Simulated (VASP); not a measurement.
# SnHSeS in VASP: notebook

Runs on SnHSeS. Level: PBE+D3(BJ). Tasks: single point.

All numbers are computed with VASP 6.6.1; they aren't measurements. Logs are shortened: lines on timing, memory, paths and dates and some standing lists are left out, and cuts for length are marked.

**1. The cell of the first run**

The cell holds a slab with vacuum, 4 atoms: a = 3.670 Å, b = 3.670 Å, c = 20.333 Å, α = 90.00°, β = 90.00°, γ = 120.00°.

The cell was built by a generator and needn't be a form met in nature.

**2. Single point, PBE+D3(BJ), collinear spin, typed start**

Input file INCAR:

```
PREC     = Accurate       # precision mode
ENCUT    = 520            # plane-wave cutoff, eV
EDIFF    = 1E-7           # SCF threshold, eV
ISMEAR   = 0              # smearing method
SIGMA    = 0.05           # smearing width, eV
LREAL    = F              # projectors in reciprocal space
LASPH    = T              # aspherical terms in the spheres
NELM     = 150            # most SCF steps
ALGO     = Fast           # electronic algorithm
ISIF     = 2              # what is computed and relaxed
LWAVE    = F              # write WAVECAR
LCHARG   = T              # write CHGCAR
ISPIN    = 2              # spin polarisation
MAGMOM   = 0 0 0 1        # initial moments
LORBIT   = 11             # projections on sites
LDIPOL   = T            
IDIPOL   = 3            
DIPOL    = 0.5 0.5 0.319
GGA      = PE             # functional
IVDW     = 12             # dispersion correction
LELF     = T              # ELF
LVHAR    = T            
LVACPOTAV= T            
NBANDS   = 26             # bands
```

Input file KPOINTS:

```
regular mesh
0
Gamma
  9 9 1
```

Input file POSCAR:

```
SnHSeS
1.0
    3.6702597540      0.0000000000      0.0000000000
   -1.8351298770      3.1785381854      0.0000000000
    0.0000000000      0.0000000000     20.3330043968
Sn S Se H
1 1 1 1
Direct
    0.0000000000      0.0000000000      0.2826327887
    0.3333333333      0.6666666667      0.3606453947
    0.3333333333      0.6666666667      0.1967244939
    1.1111111111     -0.1111111111      0.4349088912
```

Potentials or basis: VASP PAW PBE potentials, release 64 (Sn_d, S, Se, H).

On the command line:

```
$ cat potpaw_PBE.64/Sn_d/POTCAR potpaw_PBE.64/S/POTCAR potpaw_PBE.64/Se/POTCAR potpaw_PBE.64/H/POTCAR > POTCAR
$ mpirun -np 1 vasp_std > vasp.out
```

OUTCAR:

```text
PREC = Accurate
   ENCUT = 520
   EDIFF = 1E-7
   ISMEAR = 0
   LREAL = F
   LASPH = T
   NELM = 150
   ISIF = 2
   ISPIN = 2
   LORBIT = 11
   GGA = PE
   IVDW = 12
 IVDW          = 12

 ion  position               nearest neighbor table
   1  0.000  0.000  0.283-   2 2.65   2 2.65   2 2.65   3 2.75   3 2.75   3 2.75
   2  0.333  0.667  0.361-   1 2.65   1 2.65   1 2.65
   3  0.333  0.667  0.197-   1 2.75   1 2.75   1 2.75
   4  0.111  0.889  0.435-

  LATTYP: Found a hexagonal cell.
 ALAT       =     3.6702597540
 C/A-ratio  =     5.5399360698

  Lattice vectors:

 A1 = (   3.6702597540,   0.0000000000,   0.0000000000)
 A2 = (  -1.8351298770,   3.1785381854,   0.0000000000)
 A3 = (   0.0000000000,   0.0000000000,  20.3330043968)

Analysis of symmetry for initial positions (statically):
=====================================================================
 Subroutine PRICEL returns:
 Original cell was already a primitive cell.

 Routine SETGRP: Setting up the symmetry group for a
 hexagonal supercell.

 Subroutine GETGRP returns: Found  2 space group operations
 (whereof  2 operations were pure point group operations)
 out of a pool of 24 trial point group operations.

The static configuration has the point symmetry C_1h.

Analysis of symmetry for dynamics (positions and initial velocities):
=====================================================================
 Subroutine PRICEL returns:
 Original cell was already a primitive cell.

 Routine SETGRP: Setting up the symmetry group for a
 hexagonal supercell.

 Subroutine GETGRP returns: Found  2 space group operations
 (whereof  2 operations were pure point group operations)
 out of a pool of 24 trial point group operations.

The dynamic configuration has the point symmetry C_1h.

Analysis of structural, dynamic, and magnetic symmetry:
=====================================================================
 Subroutine PRICEL returns:
 Original cell was already a primitive cell.

 Routine SETGRP: Setting up the symmetry group for a
 hexagonal supercell.

 Subroutine GETGRP returns: Found  2 space group operations
 (whereof  2 operations were pure point group operations)
 out of a pool of 24 trial point group operations.

The overall configuration has the point symmetry C_1h.

 Subroutine INISYM returns: Found  2 space group operations
 (whereof  2 operations are pure point group operations),
 and found     1 'primitive' translations

[... 132 lines left out ...]
  volume of cell :      237.21
 maximum number of plane-waves:      6424
   NGX = 13   NGY = 13   NGZ = 75

 dipolmoment           0.000000      0.000000      0.000018 electrons x Angstroem

 number of electron      27.0000008 magnetization       0.2651709

 dipolmoment           0.000000      0.000000     -0.005213 electrons x Angstroem

 Free energy of the ion-electron system (eV)
  ---------------------------------------------------
  ext. energy  EPLUGINS =         0.00000000
  ---------------------------------------------------
  free energy    TOTEN  =       -13.13424512 eV

  energy without entropy =      -13.13316597  energy(sigma->0) =      -13.13370555

 E-fermi :  -1.9329     XC(G=0):  -3.7113

 val. band max:       -1.9985920032   @ k =  -0.3333   0.2222   0.0000
 cond. band min:      -1.9011371118   @ k =  -0.2222   0.4444   0.0000
 fundamental gap:      0.0974548914
 Fermi energy:        -1.9328788979

 spin component 1

 k-point     1 :       0.0000    0.0000    0.0000
  band No.  band energies     occupation
      1     -23.7776      1.00000
      2     -23.7758      1.00000
      3     -23.7051      1.00000
      4     -23.6986      1.00000
      5     -23.6868      1.00000
      6     -16.4680      1.00000
[... 661 lines left out ...]
     24       7.0337      0.00000
     25       7.5642      0.00000

 [... further k-points ...]

 spin component 2

 k-point     1 :       0.0000    0.0000    0.0000
  band No.  band energies     occupation
      1     -23.7725      1.00000
      2     -23.7714      1.00000
      3     -23.7010      1.00000
      4     -23.6936      1.00000
      5     -23.6837      1.00000
      6     -16.4429      1.00000
[... 661 lines left out ...]
     24       7.0822      0.00000
     25       7.7562      0.00000

 [... further k-points ...]

 [bands above 25 left out]

------------------------ aborting loop because EDIFF is reached ----------------------------------------

 Edisp (eV)   -0.82703

 E8    (eV) :    -0.3576

  FORCE on cell =-STRESS in cart. coord.  units (eV):
  Direction    XX          YY          ZZ          XY          YZ          ZX
  --------------------------------------------------------------------------------------
  -------------------------------------------------------------------------------------
  Total      -0.21178     0.85285    -0.77306     0.92200    -0.77134     1.33600
  in kB      -1.43046     5.76046    -5.22155     6.22751    -5.20990     9.02382
  external pressure =       -0.30 kB  Pullay stress =        0.00 kB

 VOLUME and BASIS-vectors are now :
 -----------------------------------------------------------------------------
  energy-cutoff  :      520.00
  volume of cell :      237.21
      direct lattice vectors                 reciprocal lattice vectors
     3.670259754  0.000000000  0.000000000     0.272460280  0.157305016  0.000000000
    -1.835129877  3.178538185  0.000000000     0.000000000  0.314610032  0.000000000
     0.000000000  0.000000000 20.333004397     0.000000000  0.000000000  0.049181123

 POSITION                                       TOTAL-FORCE (eV/Angst)
 -----------------------------------------------------------------------------------
      0.00000      0.00000      5.74677         0.161274     -0.093112     -1.090488
     -0.00000      2.11903      7.33300        -0.948458      0.547592      2.492792
     -0.00000      2.11903      4.00000        -0.083224      0.048050      0.073132
     -1.22342      2.82537      8.84300         0.870408     -0.502530     -1.475436
 -----------------------------------------------------------------------------------
    total drift:                               -0.000029      0.000017      0.000307

  FREE ENERGIE OF THE ION-ELECTRON SYSTEM (eV)
  ---------------------------------------------------
  free  energy   TOTEN  =       -13.9612706702 eV

  energy  without entropy=      -13.9601915217  energy(sigma->0) =      -13.96073110

 vacuum level on the upper side and lower side of the slab         3.288         3.369

 total charge

# of ion       s       p       d       tot
------------------------------------------
    1        1.153   0.952  10.078  12.183
    2        1.376   2.246   0.000   3.622
    3        1.491   2.278   0.028   3.797
    4        0.370   0.003   0.000   0.373
--------------------------------------------------
tot          4.390   5.479  10.106  19.975

 magnetization (x)

# of ion       s       p       d       tot
------------------------------------------
    1        0.006   0.009   0.001   0.016
    2        0.008   0.010   0.000   0.018
    3        0.001   0.016   0.000   0.017
    4        0.078   0.000   0.000   0.078
--------------------------------------------------
tot          0.093   0.035   0.001   0.129
```

OSZICAR:

```text
N       E                     dE             d eps       ncg     rms          rms(c)
DAV:   1     0.197738702260E+03    0.19774E+03   -0.11311E+04  2688   0.873E+02
DAV:   2     0.137478302886E+02   -0.18399E+03   -0.17386E+03  3098   0.207E+02
DAV:   3    -0.121891317698E+02   -0.25937E+02   -0.25627E+02  3384   0.895E+01
[... 22 lines left out ...]
RMM:  26    -0.131342389333E+02   -0.11067E-04   -0.71711E-07  3228   0.217E-03    0.523E-04
RMM:  27    -0.131342438353E+02   -0.49021E-05   -0.31125E-07  3066   0.137E-03    0.375E-04
RMM:  28    -0.131342441852E+02   -0.34991E-06   -0.12287E-07  2985   0.100E-03    0.212E-04
RMM:  29    -0.131342445890E+02   -0.40376E-06   -0.51644E-08  2747   0.757E-04    0.163E-04
RMM:  30    -0.131342450311E+02   -0.44215E-06   -0.27837E-08  2659   0.634E-04    0.862E-05
RMM:  31    -0.131342451197E+02   -0.88502E-07   -0.24828E-08  2498   0.600E-04
   1 F= -.13961271E+02 E0= -.13960731E+02  d E =-.107915E-02  mag=     0.2652
```

stdout:

```text
POSCAR found type information on POSCAR SnS SeH
 POSCAR found :  4 types and       4 ions
 scaLAPACK will be used
 LDA part: xc-table for (Slater+PW92), standard interpolation
 POSCAR, INCAR and KPOINTS ok, starting setup
 FFT: planning ... GRIDC
[... 14 lines left out ...]
|           W    W  A    A  R    R  N    N  II  N    N   GGGG   !!!           |
|                                                                             |
|     Did not find any points to average over, which means that no vacuum     |
|     field-free region was found. Please increase the size of  your cell     |
|     in the dimension of the dipole correction to obtain accurate            |
|     workfunction values.                                                    |
|                                                                             |
 -----------------------------------------------------------------------------
```

Run time: 7.5 min. Hardware: 1 thread of AMD EPYC 9R45 (Zen 5), shared host; peak memory 0.59 GiB.

What came out:

* Free energy: -13.9613 eV
* Largest force: 2.723 eV/Å
* Band gap on the k mesh: none (metal or under the smearing width)
* Net moment: 0.27 μB per cell
* Site moments: Sn +0.02; S +0.02; Se +0.02; H +0.08 μB
* Valence electrons inside the program's atomic spheres: Sn 12.18; S 3.62; Se 3.80; H 0.37
* Dispersion energy per atom: -0.207 eV
* Work function of the upper face: 5.22 eV
* Work function of the lower face: 5.30 eV

Forces in eV/Å, atoms in the order of the input:
```
Sn   0.161 -0.093 -1.090
S   -0.948  0.548  2.493
Se  -0.083  0.048  0.073
H    0.870 -0.503 -1.475
```

**3. Single point, PBE+D3(BJ), collinear spin, typed start**

Edit INCAR of step 2 so:

```diff
@@ -11,3 +11,3 @@
 LWAVE    = F              # write WAVECAR
-LCHARG   = T              # write CHGCAR
+LCHARG   = F              # write CHGCAR
 ISPIN    = 2              # spin polarisation
@@ -17,8 +17,5 @@
 IDIPOL   = 3            
-DIPOL    = 0.5 0.5 0.319
+DIPOL    = 0.5 0.5 0.313
 GGA      = PE             # functional
 IVDW     = 12             # dispersion correction
-LELF     = T              # ELF
-LVHAR    = T            
-LVACPOTAV= T            
 NBANDS   = 26             # bands
```

Input file KPOINTS:

```
Automatic mesh
0
Gamma
  9 9 1
```

Edit POSCAR of step 2 so:

```diff
@@ -11,2 +11,2 @@
     0.3333333333      0.6666666667      0.1967244939
-    1.1111111111     -0.1111111111      0.4349088912
+    0.4444444444      0.5555555556      0.4127773856
```

Potentials or basis: VASP PAW PBE potentials, release 64 (Sn_d, S, Se, H).

On the command line:

```
$ cat potpaw_PBE.64/Sn_d/POTCAR potpaw_PBE.64/S/POTCAR potpaw_PBE.64/Se/POTCAR potpaw_PBE.64/H/POTCAR > POTCAR
$ mpirun -np 1 vasp_std > vasp.out
```

Run time: 7.4 min. Hardware: 1 thread of AMD EPYC 9R45 (Zen 5), shared host; peak memory 0.59 GiB.

Results (log left out):

```yaml
Free_energy: -15.2031 eV
Largest_force: 2.735 eV/Å
Band_gap_on_the_k_mesh: none (metal or under the smearing width)
Net_moment: 0.00 μB per cell
Valence_electrons_inside_the_program's_atomic_spheres: Sn 12.23; S 3.81; Se 3.79; H 0.66
Dispersion_energy_per_atom: -0.201 eV
```

Forces on the atoms (eV/Å):
```
Sn  -0.419  0.242 -2.331
S   -1.078  0.623 -0.116
Se   0.111 -0.064  0.230
H    1.387 -0.801  2.217
```

Levels at points of the mesh, in eV from the Fermi level:
Spin up:
```csv
k point,band 9,band 10,band 11,band 12,band 13,band 14,band 15,band 16,band 17,band 18
"(0.00, 0.00, 0.00)",-4.62,-2.49,-2.36,-0.30,-0.21,-0.18,2.64,3.27,3.54,4.02
```
Spin down:
| k point | band 10 | band 11 | band 12 | band 13 | band 14 | band 15 | band 16 | band 17 |
| --- | --- | --- | --- | --- | --- | --- | --- | --- |
| (0.00, 0.00, 0.00) | -2.49 | -2.36 | -0.30 | -0.21 | -0.18 | 2.64 | 3.27 | 3.54 |
